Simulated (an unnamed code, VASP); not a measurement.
# AlAs: VASP beside the unnamed code, part 2 of 2

Aim: how closely do two programs agree when they are given the same cell, functional and k mesh? The structure shown is the end of the unnamed-code relaxation below.

VASP 6.6.1 and the unnamed code.

So far. Step 3 (VASP: single point, PBEsol, pair 1): The run ends at a pressure of 0.28 GPa.

### 6. VASP: single point, PBEsol, pair 2

Level of this step: PBEsol; plane waves and PAW (As, Al) (VASP).

The same cell, functional, mesh and smearing now go to VASP, with its own data sets.

The input, INCAR:

```
SYSTEM = AlAs
PREC = Accurate
ENCUT = 500
EDIFF = 1E-06
NELM = 120
ISMEAR = -1
SIGMA = 0.02
LREAL = .FALSE.
ALGO = Normal
GGA = PS
NBANDS = 14
LORBIT = 11
LWAVE = .FALSE.
LCHARG = .FALSE.
ISIF = 2
LASPH = .TRUE.
GGA_COMPAT = .FALSE.
EFERMI = MIDGAP
KPAR = 2
```

The input, POSCAR:

```
AlAs
1.0
    4.0261672880      0.0000000000      0.0000000000
    0.0000000000      4.0261672880      0.0000000000
    0.0000000000      0.0000000000      5.6177223300
As Al
2 2
Direct
    0.5000000000      0.0000000000      0.7500000000
    0.0000000000      0.5000000000      0.2500000000
    0.0000000000      0.0000000000      0.0000000000
    0.5000000000      0.5000000000      0.5000000000
```

The input, KPOINTS:

```
Automatic mesh
0
Gamma
7 7 5
0 0 0
```

PAW data sets: As and Al (PBE family, release 64).

Launch:

```sh
$ mpirun -np 2 vasp_std
```

Numbers of over 12 decimals in the logs are rounded to 6 here.

Log:

```text
[banner, memory and clock lines left out]
running    2 mpi-ranks, on    1 nodes
[...]
[... a notice as in an earlier step ...]

 LDA part: xc-table for (Slater+PW92), standard interpolation
 POSCAR, INCAR and KPOINTS ok, starting setup
[...]
entering main loop
       N       E                     dE             d eps       ncg     rms          rms(c)
DAV:   1     0.412205636612E+02    0.41221E+02   -0.56405E+03   840   0.873E+02
DAV:   2    -0.173866447276E+02   -0.58607E+02   -0.53814E+02  1134   0.134E+02
DAV:   3    -0.206238367215E+02   -0.32372E+01   -0.32223E+01  1110   0.329E+01
DAV:   4    -0.206606476507E+02   -0.36811E-01   -0.36806E-01   990   0.433E+00
[...]
DAV:  10    -0.201274736407E+02   -0.73342E-04   -0.98577E-05   966   0.620E-02    0.927E-03
DAV:  11    -0.201274734677E+02    0.17301E-06   -0.10408E-05  1064   0.175E-02    0.780E-03
DAV:  12    -0.201274728094E+02    0.65830E-06   -0.24924E-06   842   0.825E-03
   1 F= -.20127473E+02 E0= -.20127473E+02  d E =-.371573E-15
```

OUTCAR, selected parts (step 6):

```text
  Total        0.1703410      0.1703410      0.5351563      0.0000000      0.0000000      0.0000000
  in kB        2.9969944      2.9969944      9.4155852      0.0000000      0.0000000      0.0000000
  external PRESSURE =       5.1365247 kB  Pullay stress =       0.0000000 kB

 POSITION                                       TOTAL-FORCE (eV/Angst)
 -----------------------------------------------------------------------------------
      2.01308      0.00000      4.21329        -0.000000      0.000000      0.000000
      0.00000      2.01308      1.40443        -0.000000      0.000000     -0.000000
      0.00000      0.00000      0.00000         0.000000      0.000000      0.000000
      2.01308      2.01308      2.80886         0.000000     -0.000000      0.000000
 -----------------------------------------------------------------------------------
    total drift:                                0.000000     -0.000000      0.000000

  FREE ENERGIE OF THE ION-ELECTRON SYSTEM (eV)
  ---------------------------------------------------
  free  energy   TOTEN  =       -20.1274728094 eV

  energy  without entropy=      -20.1274728094  energy(sigma->0) =      -20.12747281

[... 1 part as in an earlier step ...]

[... 2 further parts left out ...]
[key lines of the parts left out:]
E-fermi :   4.4313
```

The run ends at a pressure of 0.51 GPa.

### 7. Differences

What differs besides the data sets and the points named for the pairs above, as far as they apply: the data sets hold 36 valence electrons in the unnamed code (on its PAW soft_1 files) and 16 in VASP. Total energies have different zeros and are not compared.

The two programs side by side:

```
              quantity  unnamed  VASP  difference
        pressure (GPa)    0.23   0.51       -0.28
gap on the k mesh (eV)   1.253  1.241      +0.012
```

A gap on the mesh is an upper bound, since the band edges may lie between its points.

### 8. The unnamed code: relaxation, PBEsol

This run makes the geometry at which the two programs are then compared. The cell compared in this pair holds 91.69 Å³, against 91.06 Å³ for the pair before.

The structure compared here is the end of the unnamed-code relaxation.

The input, input.yaml:

```yaml
crystal:
  lattice:
    - [4.002422865, 0.0, 0.0]
    - [0.0, 4.002422865, 0.0]
    - [0.0, 0.0, 5.73121167]
  atoms:
    - { symbol: As, position: [0.5, 0.0, 0.75] }
    - { symbol: As, position: [0.0, 0.5, 0.25] }
    - { symbol: Al, position: [0.0, 0.0, 0.0] }
    - { symbol: Al, position: [0.5, 0.5, 0.5] }
kpoints:
  mp_grid: { grid: [7, 7, 5] }
scf:
  occupations: { method: fermi_dirac, width: 0.02 }
hamiltonian:
  xc: pbesol
  pseudopotentials: { kind: paw, paw: { folder: soft_1 }, xc_functional: pbe }
basis:
  ecutwfc: 600
output:
  forces: true
  stress: true
relax:
  f_tol: 0.005
  max_steps: 70
  cell: { stress_tol: 0.02, p_target: 0, fix: [c, alpha, beta, gamma] }
```

Launch:

```sh
$ dft run input.yaml --threads 4 --pin off --max-ram 10240MiB --backend cpu --events-out ev --progress --plain --runs-dir out
```

Log:

```text
[...]
Crystal: 4 atoms, lattice volume = 91.811 Å³
Basis set: ecut = 600 eV, 3015 PW (Γ), exchange–correlation on 64×64×96 points (8 copies of the dense FFT grid, shifted against one another)
Bands: 22, of which v1, the nominal top of the filled ones, is band 18 counted from 1 (17 counted from 0)
Symmetry: 16 space group operations
[...]
k-points: 30 of 245 (time reversal used)
[...]
P = ⅓ Tr σ = -0.2665 GPa (-2.665 kbar)
--- Relaxed structure (2 steps of the walk, 2 accepted, 1 SCFs on fresh bases) ---
[...]
cell:  # Å, volume = 91.6946 Å³
    - [3.999895, 0, 0]
    - [0, 3.999895, 0]
    - [0, 0, 5.73121167]
  atoms:
    - { symbol: As, position: [0.500000, 0, 0.75] }
    - { symbol: As, position: [0, 0.500000, 0.25] }
    - { symbol: Al, position: [0.0, 0.0, 0] }
    - { symbol: Al, position: [0.500000, 0.500000, 0.5] }
[key lines of the parts left out:]
SCF converged after 5 iterations
Free energy (F): -10676.898949 eV
Fermi energy:    6.613777 eV
```

Together with a second run for the bands (not shown), it took 13 s on 4 threads of Arm Neoverse V1, shared host.

### 9. VASP: single point, PBEsol, pair 3

The same cell, functional, mesh and smearing now go to VASP, with its own data sets.

INCAR is that of step 6.

The input, POSCAR:

```
AlAs
1.0
    3.9998954696      0.0000000000      0.0000000000
    0.0000000000      3.9998954696      0.0000000000
    0.0000000000      0.0000000000      5.7312116700
As Al
2 2
Direct
    0.5000000000      0.0000000000      0.7500000000
    0.0000000000      0.5000000000      0.2500000000
    0.0000000000      0.0000000000      0.0000000000
    0.5000000000      0.5000000000      0.5000000000
```

KPOINTS is that of step 6.

Launch:

```sh
$ mpirun -np 2 vasp_std
```

Log:

```text
[... set-up lines as in an earlier step ...]
 entering main loop
       N       E                     dE             d eps       ncg     rms          rms(c)
DAV:   1     0.412308064318E+02    0.41231E+02   -0.55764E+03   848   0.868E+02
DAV:   2    -0.169967805891E+02   -0.58228E+02   -0.52844E+02  1144   0.134E+02
DAV:   3    -0.206108860989E+02   -0.36141E+01   -0.35861E+01  1122   0.342E+01
DAV:   4    -0.206575966044E+02   -0.46711E-01   -0.46703E-01   960   0.468E+00
[...]
DAV:  10    -0.201280027135E+02   -0.76212E-04   -0.10135E-04   950   0.630E-02    0.945E-03
DAV:  11    -0.201280024081E+02    0.30537E-06   -0.10905E-05  1082   0.177E-02    0.788E-03
DAV:  12    -0.201280017440E+02    0.66403E-06   -0.24350E-06   850   0.825E-03
   1 F= -.20128002E+02 E0= -.20128002E+02  d E =-.393733E-16
```

Hardware: 2 MPI ranks of Intel Xeon 6975P-C (Granite Rapids), shared host.

Parts of OUTCAR (step 9):

```text
  Total        0.1524603      0.1524603     -0.2904700      0.0000000      0.0000000     -0.0000000
  in kB        2.6639358      2.6639358     -5.0753758      0.0000000      0.0000000     -0.0000000
  external PRESSURE =       0.0841653 kB  Pullay stress =       0.0000000 kB

 POSITION                                       TOTAL-FORCE (eV/Angst)
 -----------------------------------------------------------------------------------
      1.99995      0.00000      4.29841         0.000000     -0.000000      0.000000
      0.00000      1.99995      1.43280        -0.000000     -0.000000     -0.000000
      0.00000      0.00000      0.00000        -0.000000      0.000000      0.000000
      1.99995      1.99995      2.86561        -0.000000      0.000000      0.000000
 -----------------------------------------------------------------------------------
    total drift:                                0.000000     -0.000000      0.000000

  FREE ENERGIE OF THE ION-ELECTRON SYSTEM (eV)
  ---------------------------------------------------
  free  energy   TOTEN  =       -20.1280017440 eV

  energy  without entropy=      -20.1280017440  energy(sigma->0) =      -20.12800174

[... 1 part as in an earlier step ...]

[... 2 further parts left out ...]
[key lines of the parts left out:]
E-fermi :   4.4110
```

The run ends at a pressure of 0.01 GPa.

### 10. Side by side

What differs besides the data sets and the points named for the pairs above, as far as they apply: the data sets hold 36 valence electrons in the unnamed code (on its PAW soft_1 files) and 16 in VASP. Total energies have different zeros and are not compared.

Compared:

```
              quantity  unnamed  VASP  difference
        pressure (GPa)   -0.27   0.01       -0.27
gap on the k mesh (eV)   1.370  1.359      +0.012
```

A gap on the mesh is an upper bound, since the band edges may lie between its points.

### 11. What came out

| Item | Value |
| --- | --- |
| difference in gap on the k mesh (single point, PBEsol, pair 1) | 0.012 eV |
| difference in gap on the k mesh (single point, PBEsol, pair 2) | 0.012 eV |
| difference in gap on the k mesh (single point, PBEsol, pair 3) | 0.012 eV |

The difference in gap on the k mesh is 0.012 eV (single point, PBEsol, pair 2), within the 0.08 eV picked in this series as the mark of a large difference. The data sets hold unlike numbers of valence electrons (36 in the unnamed code and 16 in VASP), so part of the differences may come from the potentials. 4 further pairs of this series are not shown here. Such differences can come from data sets, numerical settings and the points named under the comparisons, not from the functional's error against experiment.

[Lines on the potential files, build, host, timing and source positions are cut from VASP's logs without a mark.]

[Logs are printed without paths, hosts, clocks, repeated set-up lines and the standing remarks that a program may print on its own settings, such as how far it seeks lower states.]

[Hosts, paths, dates, database ids (printed as entryN), source tags and the programs' standing remarks are cut or masked in the printed files.]

[VASP runs that did not converge can be left out without a line of their own.]
